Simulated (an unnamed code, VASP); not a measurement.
**Cross-check of Hf3C between VASP and the unnamed code**

Aim: how closely do two programs agree when they are given the same cell, functional and k mesh? The cell is invented: As first built, before any earlier steps moved the atoms (in the runner's words): it takes the Nb3Si structure with all of its atoms replaced by other elements, volume scaled by an estimate. It may not be a known or stable phase. The cell is taken from a series of VASP runs on this material, whose earlier steps may have relaxed, scaled or displaced it; both programs get it as it stands.

Main program and level: unnamed code; plane waves, with VASP 6.6.1 beside it; relaxation of cell and atoms at PBE.

**1. The structure**

The structure is cubic, space group Pm-3n (No. 223). Conventional cell: a = 5.207 Å, b = 5.207 Å, c = 5.207 Å, α = 90.00°, β = 90.00°, γ = 90.00°. Hf has 2 Hf at 2.60 Å and 4 C at 2.91 Å nearest. C has 12 Hf at 2.91 Å nearest. As first built, before any earlier steps moved the atoms (in the runner's words): sites of the Nb3Si structure (space group 223) filled with other elements, volume scaled by an estimate. Farther neighbours are not listed.

**2. The unnamed code: relaxation of cell and atoms, PBE**

The unnamed code runs on its default PAW (the set named soft_2) files.

The relaxed volume is the usual yardstick between codes: its relative difference is about their pressure difference at one cell divided by the bulk modulus.

Input file input.yaml:

```yaml
crystal:
  lattice:
    - [5.2069509179, 0.0, 0.0]
    - [0.0, 5.2069509179, 0.0]
    - [0.0, 0.0, 5.2069509179]
  atoms:
    - { symbol: Hf, position: [0.0, 0.5, 0.75] }
    - { symbol: Hf, position: [0.5, 0.25, 0.0] }
    - { symbol: Hf, position: [0.75, 0.0, 0.5] }
    - { symbol: Hf, position: [0.0, 0.5, 0.25] }
    - { symbol: Hf, position: [0.5, 0.75, 0.0] }
    - { symbol: Hf, position: [0.25, 0.0, 0.5] }
    - { symbol: C, position: [0.5, 0.5, 0.5] }
    - { symbol: C, position: [0.0, 0.0, 0.0] }
hamiltonian:
  xc: pbe
  pseudopotentials: { kind: paw }
kpoints:
  mp_grid: { grid: [4, 4, 4] }
scf:
  occupations: { method: fermi_dirac, width: 0.05 }
relax:
  f_tol: 0.01
  max_steps: 60
  cell: { stress_tol: 0.05 }
output:
  forces: true
  stress: true
```

Command:

```
dft run input.yaml --threads 4 --pin off --max-ram 9216MiB --backend cpu --events-out ev --progress --plain --runs-dir out
```

Numbers of over 12 decimals in the logs are rounded to 6 here.

The program printed:

```text
Engine: dft, aarch64-unknown-linux-gnu
Pseudopotentials: kind: paw
Pseudopotential: Hf, paw, valence charge 26, recommended cutoff 420 eV (normal), Hf.paw
Pseudopotential: C, paw, valence charge 4, recommended cutoff 420 eV (normal), C.paw
Functional definition: PBE
  parameter kappa = 0.804
  parameter beta = 0.066725
  exchange = pbe_x(kappa = kappa, mu = beta*pi^2/3)
  correlation = pbe_c(beta = beta)
Crystal: 8 atoms, lattice volume = 141.173 Å³
Basis set: ecut = 420 eV, 2777 PW (Γ), exchange–correlation on 72×72×72 points (8 copies of the dense FFT grid, shifted against one another)
Bands: 99, of which v1, the nominal top of the filled ones, is band 82 counted from 1 (81 counted from 0)
Symmetry: 48 space group operations
Space group: Pm-3n (ITA 223), of the structure as read, at distance tolerance 5.2e-5 Å
k-points: 10 of 64
Non-local potential: Hf, projectors of the file, l = 0: 3, l = 1: 2, l = 2: 2, l = 3: 3
Non-local potential: C, projectors of the file, l = 0: 2, l = 1: 2, l = 2: 1
PAW form: soft (Blöchl's): semilocal exchange-correlation on the pseudo side does not see the compensation charge
PAW one-centre angular grid: Hf, 590 points (default); XC on 64 Gauss nodes
PAW one-centre angular grid: C, 110 points (default); XC on 64 Gauss nodes
Initial density: superposition of atomic densities (neutral atoms: chi_scale 0, normalization atom), corrected by the library's trained network
Initial wavefunctions: pseudopotential atomic-orbital guess
Functional: x = pbe(κ = 0.804, μ = 0.219515), c = pbe(β = 0.066725)
SCF iter   1: F=—  HF=-94822.811258 eV  |F-HF|=—  |Δ(HF+E_count)|=         —  Δρ=5.16e-3  dr2=3.07e-2  ethr=1.77e-3  ⟨swp⟩=4.7  Hψ=2801  notcnv=0  defer=22
preconditioner: auto → Kerker (q_TF=auto, 2.797 Å⁻¹)  [metal: Δε(μ)=0.009 eV  Ē_g=16.954 eV  σ=0.050 eV  W_gap=0.04  n_scr=56 (ndim 8)  ℏωp=38.5 eV  f_vac=0.000  D(μ)=11.90/eV (n_scr^D=146)]
SCF iter   2: F=—  HF=-94822.810481 eV  |F-HF|=—  |Δ(HF+E_count)|=   7.76e-4  Δρ=3.00e-3  dr2=1.00e-2  ethr=1.87e-5  ⟨swp⟩=2.1  Hψ=1567  notcnv=0  defer=51
SCF iter   3: F=—  HF=-94822.811764 eV  |F-HF|=—  |Δ(HF+E_count)|=   1.28e-3  Δρ=5.80e-4  dr2=2.98e-4  ethr=6.12e-6  ⟨swp⟩=2.1  Hψ=1591  notcnv=0  defer=51
SCF iter   4: F=—  HF=-94822.811800 eV  |F-HF|=—  |Δ(HF+E_count)|=   3.58e-5  Δρ=2.76e-4  dr2=7.95e-5  ethr=1.82e-7  ⟨swp⟩=2.7  Hψ=1769  notcnv=0  defer=51
SCF iter   5: F=—  HF=-94822.811773 eV  |F-HF|=—  |Δ(HF+E_count)|=   2.70e-5  Δρ=9.66e-5  dr2=1.16e-5  ethr=4.85e-8  ⟨swp⟩=2.0  Hψ=1723  notcnv=0  defer=51
SCF iter   6: F=—  HF=-94822.812082 eV  |F-HF|=—  |Δ(HF+E_count)|=   3.10e-4  Δρ=2.49e-5  dr2=5.39e-7  ethr=7.06e-9  ⟨swp⟩=2.2  Hψ=1584  notcnv=0  defer=51
SCF iter   7: F=-94822.812082 eV  HF=-94822.812082 eV  |F-HF|=1.45e-8  |Δ(HF+E_count)|=   9.17e-8  Δρ=4.64e-6  dr2=3.35e-8  ethr=6.10e-11  ⟨swp⟩=7.1  Hψ=4753  notcnv=0
SCF 1 converged in 7 iterations: F = -94822.812082 eV  dr2 = 3.35e-8
  greatest PAW one-centre occupation: 0.998 electrons in one spin orbital (limit 2), on the Hf atom at site 4 (counted from 0), in its partial waves of l = 0
relax step   1: F+E_penalty+E_count = -94822.81208232 eV  Δ(F+E_penalty+E_count) = +0.000e0 eV  max|allowed force component| = 2.776e-17 eV/Å  Δτ_max = 0.0000 Å  P = +0.001 GPa  Ω = 141.173 Å³  (7 SCF iters, dr2 threshold 1.00e-7 eV, accepted)
Initial density: handed on by an earlier stage of this run
Initial wavefunctions: pseudopotential atomic-orbital guess (no wavefunctions were taken with the density)
iter 1 solved again at ethr=9.03e-9 eV; its pass at ethr=3.10e-3 eV (dr2=1.48e-5 eV) is discarded
SCF iter   1: F=—  HF=-94822.811776 eV  |F-HF|=—  |Δ(HF+E_count)|=         —  Δρ=4.69e-6  dr2=3.51e-8  ethr=9.03e-9  ⟨swp⟩=5.0  Hψ=7013  notcnv=0
preconditioner: auto → Kerker (q_TF=auto, 2.797 Å⁻¹)  [metal: Δε(μ)=0.021 eV  Ē_g=16.956 eV  σ=0.050 eV  W_gap=0.10  n_scr=56 (ndim 8)  ℏωp=38.5 eV  f_vac=0.000  D(μ)=12.33/eV (n_scr^D=146)]
SCF iter   2: F=—  HF=-94822.812082 eV  |F-HF|=—  |Δ(HF+E_count)|=   3.06e-4  Δρ=3.22e-6  dr2=1.31e-8  ethr=2.14e-11  ⟨swp⟩=3.7  Hψ=2044  notcnv=0
SCF iter   3: F=—  HF=-94822.812082 eV  |F-HF|=—  |Δ(HF+E_count)|=   1.22e-9  Δρ=1.31e-6  dr2=2.33e-9  ethr=7.99e-12  ⟨swp⟩=2.2  Hψ=1656  notcnv=0
SCF iter   4: F=—  HF=-94822.812082 eV  |F-HF|=—  |Δ(HF+E_count)|=  6.40e-10  Δρ=4.00e-7  dr2=3.49e-10  ethr=1.42e-12  ⟨swp⟩=2.2  Hψ=1630  notcnv=0
SCF iter   5: F=-94822.812082 eV  HF=-94822.812082 eV  |F-HF|=4.37e-11  |Δ(HF+E_count)|=  7.28e-11  Δρ=2.59e-7  dr2=5.07e-11  ethr=1.00e-12  ⟨swp⟩=7.0  Hψ=4378  notcnv=0
SCF 2 converged in 5 iterations: F = -94822.812082 eV  dr2 = 5.07e-11
  greatest PAW one-centre occupation: 0.998 electrons in one spin orbital (limit 2), on the Hf atom at site 5 (counted from 0), in its partial waves of l = 0
relax step   2: F+E_penalty+E_count = -94822.81208234 eV  Δ(F+E_penalty+E_count) = -1.452e-8 eV  max|allowed force component| = 1.615e-17 eV/Å  Δτ_max = 0.0000 Å  P = +0.001 GPa  Ω = 141.173 Å³  stress off target by 5.24e-4 GPa  SCF on the basis re-selected at this cell (its energy is not comparable with the rows above)  (5 SCF iters)
basis re-selected at this cell: Δ(F+E_penalty+E_count) = -1.452e-8 eV, ΔP = -0.000 GPa vs the last step (what re-selecting the basis moved, of the pressure what is left beyond the Pulay correction that the steps carried, after the strain that the cell walked since its last selection, with what the two solves' SCF thresholds leave and, on support functions, any second-order correction that the steps lacked; it is no m [...]
SCF converged after 5 iterations
Free energy (F): -94822.812082 eV
Harris-Foulkes:  -94822.812082 eV  (|F-HF|=4.37e-11)
Internal energy: -94822.714091 eV  (E = F + TS)
E sigma→0 (E₀):  -94822.763087 eV
Entropy (-TS):   -0.097991 eV (-12.249 meV/atom)
Fermi energy:    19.828147 eV
--- Per-component energies (eV) ---
  E_band       = 345.594328
  E_kinetic    = 2724.966792
  E_local      = -31704.660377  (includes V_loc(G=0)·N_el)
  E_nonlocal   = -7411.533056
  E_hartree    = 14971.344421
  E_xc         = -1898.230358
  E_vxc        = -1718.724979  (∫ρ·V_xc dr)
  E_paw        = -41766.699632  (= ΣΔE_a)
  E_vpaw       = 8512.857267  (= ΣTr[D̂ρ^β])
  E_aug_tail   = 0.000000  (compensation charges beyond the density's cutoff)
  E_ewald      = -29737.901880
  E_smearing   = -0.097991  (= −TS)
  E_closure    = -0.000000  (closes the sum)
  Σ components = -94822.812082   (vs F -94822.812082, Δ=0.00e0)
--- Forces (eV/Å), atoms counted from 1 ---
  atom   1  Hf    -0.00000000     0.00000000     0.00000000
  atom   2  Hf    -0.00000000     0.00000000     0.00000000
  atom   3  Hf    -0.00000000     0.00000000     0.00000000
  atom   4  Hf    -0.00000000     0.00000000     0.00000000
  atom   5  Hf     0.00000000    -0.00000000     0.00000000
  atom   6  Hf     0.00000000    -0.00000000     0.00000000
  atom   7  C      0.00000000     0.00000000     0.00000000
  atom   8  C      0.00000000     0.00000000     0.00000000
  max |Σ_I F_I| component: 1.88e-17 eV/Å
--- Stress (GPa, compression-positive) ---
        0.000524       0.000000       0.000000
        0.000000       0.000524       0.000000
        0.000000      -0.000000       0.000524
  P = ⅓ Tr σ = 0.0005 GPa (0.005 kbar)
--- Relaxed structure (1 steps of the walk, 1 accepted, 1 SCFs on fresh bases) ---
  F+E_penalty+E_count = -94822.81208234 eV   max|allowed force component| = 1.615e-17 eV/Å   (the final SCF, on the basis selected at the relaxed cell)
  cell:  # Å, volume = 141.1726 Å³
    - [5.2069509179, 0.0, 0.0]
    - [0.0, 5.2069509179, 0.0]
    - [0.0, 0.0, 5.2069509179]
  atoms:
    - { symbol: Hf, position: [0.0, 0.5, 0.75] }
    - { symbol: Hf, position: [0.5, 0.25, 0.0] }
    - { symbol: Hf, position: [0.75, 0.0, 0.5] }
    - { symbol: Hf, position: [0.0, 0.5, 0.25] }
    - { symbol: Hf, position: [0.5, 0.75, 0.0] }
    - { symbol: Hf, position: [0.25, 0.0, 0.5] }
    - { symbol: C, position: [0.5, 0.5, 0.5] }
    - { symbol: C, position: [0.0, 0.0, 0.0] }
```

Run time: 5.2 s. Hardware: 4 threads of Arm Neoverse V1, shared host; peak memory 0.64 GiB.

(Continued in part 2 of 2.)

[Lines on the potential files, build, host, timing and source positions are cut from VASP's logs without a mark.]

[Logs are printed without paths, hosts, clocks, repeated set-up lines and the standing remarks that a program may print on its own settings, such as how far it seeks lower states.]

[Hosts, paths, dates, database ids (printed as entryN), source tags and the programs' standing remarks are cut or masked in the printed files.]
